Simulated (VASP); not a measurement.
A run of VASP 6.6.1 is set up as follows.

Contents of INCAR:

```
PREC = Accurate ; ENCUT = 520
EDIFF = 1E-7 ; ISMEAR = 0
SIGMA = 0.1 ; LREAL = False
LASPH = True ; NELM = 100
ALGO = Fast ; ISIF = 2
LWAVE = False ; LCHARG = False
LDIPOL = True ; IDIPOL = 3
DIPOL = 0.5 0.5 0.500 ; GGA = PE
IVDW = 12 ; NBANDS = 18
```

The input KPOINTS:

```
Automatic mesh
0
Gamma
  15 15 1
```

File POSCAR:

```
TeIrSe
1.0
    3.5505095493      0.0000000000      0.0000000000
   -1.7752547746      3.0748314661      0.0000000000
    0.0000000000      0.0000000000     32.0000000000
Ir Se Te
1 1 1
Direct
    0.0000000000      0.0000000000      0.5053087287
    0.3333333333      0.6666666667      0.5473548930
    0.3333333333      0.6666666667      0.4473363782
```

Potentials or basis: VASP PAW PBE potentials, release 64 (Ir, Se, Te).

The run is started by

```sh
$ cat potpaw_PBE.64/Ir/POTCAR potpaw_PBE.64/Se/POTCAR potpaw_PBE.64/Te/POTCAR > POTCAR
$ mpirun -np 1 vasp_std > vasp.out
```

(1) What does it give for the band gap on the k mesh?

(2) Predict the largest force.

## Answers

(1) none (metal or under the smearing width).

(2) 0.125 eV/Å.

Time and hardware: the PBE+D3(BJ) single point behind this (3 atoms in its input) took 4.4 min of wall time on one MPI rank of Intel Xeon 6975P-C (Granite Rapids). The host was shared with other jobs, which can slow a run.
